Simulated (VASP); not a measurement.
A run of VASP 6.6.1:

File INCAR:

```
PREC = Accurate
ENCUT = 520
EDIFF = 1E-6
ISMEAR = -1
SIGMA = 0.02
LREAL = False
LASPH = True
NELM = 100
ALGO = Fast
ISIF = 2
LWAVE = False
LCHARG = False
GGA = PE
NBANDS = 24
```

The input KPOINTS:

```
Automatic mesh
0
Gamma
  12 12 6
```

POSCAR

```
LaYN2
1.0
    4.0515516611      0.0000000000      0.0000000000
   -2.0257758305      3.5087466633      0.0000000000
    0.0000000000      0.0000000000      5.7269288683
Y La N
1 1 2
Direct
    0.3333333333      0.6666666667     -0.0165676535
    0.6666666667      0.3333333333      0.4710045807
    0.3333333333      0.6666666667      0.3781367237
    0.6666666667      0.3333333333      0.9174263491
```

Potentials or basis: VASP PAW PBE potentials, release 64 (Y_sv, La, N).

Launch:

```bash
$ cat potpaw_PBE.64/Y_sv/POTCAR potpaw_PBE.64/La/POTCAR potpaw_PBE.64/N/POTCAR > POTCAR
$ mpirun -np 1 vasp_std > vasp.out
```

Hardware: 1 thread of AMD EPYC 9R45 96-Core Processor (Zen 5), with other jobs on the host.

Estimate the wall time of this run.

It took 8.8 min on 1 thread of AMD EPYC 9R45 96-Core Processor (Zen 5) (shared host), peak memory 0.38 GiB. Counts: scf iterations 45, k points 100.
